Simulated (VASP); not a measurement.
Level of theory: PBE GGA, VASP's PBE PAW potentials (set 64) (plane waves; VASP).

VASP input:

### KPOINTS
```
Automatic
0
G
 10 10 10
0 0 0
```

### POSCAR
```
MnNi3
1
    3.5635795027     0.0000000000    -0.0000000000
    0.0000000000     3.5635795027    -0.0000000000
    0.0000000000     0.0000000000     3.5635795027
Mn Ni
1 3
Direct
  0.0000000000   0.0000000000   0.0000000000
  0.0000000000   0.5000000000   0.5000000000
  0.5000000000   0.0000000000   0.5000000000
  0.5000000000   0.5000000000   0.0000000000
```

**INCAR**
```
# general
SYSTEM =MnNi3
PREC   =Accurate
ENCUT  =400   # plane-wave cut-off (eV)
LREAL  =F   # projection in real space or not
LASPH  =T   # aspherical one-centre terms

# electronic loop
EDIFF  =1E-6   # SCF stop (eV)
NELM   =100   # most electronic steps
ALGO   =Normal   # blocked Davidson
LMAXMIX=4   # l cut-off of mixed one-centre charges

# smearing
ISMEAR =0   # Gaussian
SIGMA  =0.05

# functional
GGA    =PE   # PBE

# spin
ISPIN  =2

# ions
ISIF   =2

# output
LWAVE  =F
LCHARG =F
LORBIT =11   # lm-projected
```

POTCAR, in this order: Mn_pv Ni (PBE.64 set). Program: vasp_std. The INCAR's line for the spin-polarised start is left out here.

The run wrote:

File OSZICAR:
```
       N       E                     dE             d eps       ncg     rms          rms(c)
DAV:   1     0.273001934750E+03    0.27300E+03   -0.18594E+04 15120   0.192E+03
DAV:   2    -0.133091150265E+02   -0.28631E+03   -0.28046E+03 13136   0.411E+02
DAV:   3    -0.293099823226E+02   -0.16001E+02   -0.15029E+02 14144   0.120E+02
DAV:   4    -0.299299932766E+02   -0.62001E+00   -0.58627E+00 15456   0.217E+01
DAV:   5    -0.299502796762E+02   -0.20286E-01   -0.20203E-01 16870   0.367E+00    0.209E+01
DAV:   6    -0.264997493951E+02    0.34505E+01   -0.49569E+01 15220   0.844E+01    0.145E+01
DAV:   7    -0.264917139506E+02    0.80354E-02   -0.10150E+01 16412   0.601E+01    0.120E+01
DAV:   8    -0.258911470682E+02    0.60057E+00   -0.37898E+00 16674   0.520E+01    0.584E+00
DAV:   9    -0.258528674691E+02    0.38280E-01   -0.79275E-01 16368   0.179E+01    0.301E+00
DAV:  10    -0.258765085901E+02   -0.23641E-01   -0.29482E-01 18118   0.115E+01    0.226E+00
DAV:  11    -0.258511359385E+02    0.25373E-01   -0.12277E-01 18490   0.780E+00    0.113E+00
DAV:  12    -0.258477147581E+02    0.34212E-02   -0.15900E-02 16998   0.206E+00    0.391E-01
DAV:  13    -0.258480641545E+02   -0.34940E-03   -0.27251E-03 18114   0.581E-01    0.225E-01
DAV:  14    -0.258479897440E+02    0.74411E-04   -0.61105E-04 16734   0.419E-01    0.395E-02
DAV:  15    -0.258479926638E+02   -0.29198E-05   -0.50252E-05 16076   0.841E-02    0.165E-02
DAV:  16    -0.258479913566E+02    0.13072E-05   -0.32312E-06 11782   0.296E-02    0.960E-03
DAV:  17    -0.258479902217E+02    0.11348E-05   -0.75672E-07  7178   0.179E-02    0.539E-03
DAV:  18    -0.258479893335E+02    0.88819E-06   -0.69933E-07  7164   0.123E-02
   1 F= -.25847989E+02 E0= -.25845253E+02  d E =-.547336E-02  mag=     4.8632
```

File OUTCAR:
```
------------------------ aborting loop because EDIFF is reached ----------------------------------------
  FORCE on cell =-STRESS in cart. coord.  units (eV):
  Direction    XX          YY          ZZ          XY          YZ          ZX
  --------------------------------------------------------------------------------------
  Total       -0.0850815     -0.0845626     -0.0850815      0.0000000      0.0000000      0.0000000
  in kB       -3.0122191     -2.9938453     -3.0122191      0.0000000      0.0000000      0.0000000
  external PRESSURE =      -3.0060945 kB  Pullay stress =       0.0000000 kB
  volume of cell :       45.25
      direct lattice vectors                 reciprocal lattice vectors
     3.563579503  0.000000000  0.000000000     0.280616722  0.000000000  0.000000000
     0.000000000  3.563579503  0.000000000     0.000000000  0.280616722  0.000000000
     0.000000000  0.000000000  3.563579503     0.000000000  0.000000000  0.280616722
 POSITION                                       TOTAL-FORCE (eV/Angst)
 -----------------------------------------------------------------------------------
      0.00000      0.00000      0.00000         0.000000      0.000000      0.000000
      0.00000      1.78179      1.78179         0.000000      0.000000      0.000000
      1.78179      0.00000      1.78179         0.000000      0.000000      0.000000
      1.78179      1.78179      0.00000         0.000000      0.000000      0.000000
 -----------------------------------------------------------------------------------
    total drift:                                0.000000     -0.000000     -0.000000
  FREE ENERGIE OF THE ION-ELECTRON SYSTEM (eV)
  ---------------------------------------------------
  free  energy   TOTEN  =       -25.8479893335 eV

  energy  without entropy=      -25.8425159758  energy(sigma->0) =      -25.84525265

 total charge

# of ion       s       p       d       tot
------------------------------------------
    1        0.361   6.295   5.019  11.675
    2        0.506   0.504   8.319   9.329
    3        0.506   0.504   8.319   9.329
    4        0.506   0.504   8.319   9.329
--------------------------------------------------
tot          1.878   7.806  29.976  39.660

 magnetization (x)

# of ion       s       p       d       tot
------------------------------------------
    1        0.016   0.016   3.218   3.250
    2       -0.021  -0.035   0.589   0.532
    3       -0.021  -0.035   0.589   0.533
    4       -0.021  -0.035   0.589   0.532
--------------------------------------------------
tot         -0.048  -0.090   4.985   4.847
```
(Selected blocks of OUTCAR.)

The run has a spin-polarised start.

The structure comes from a computed database's MnNi3 entry (Pm-3m); how it stands against other phases isn't given here. It was relaxed first. VASP warned that the highest band is occupied, so more bands are needed.
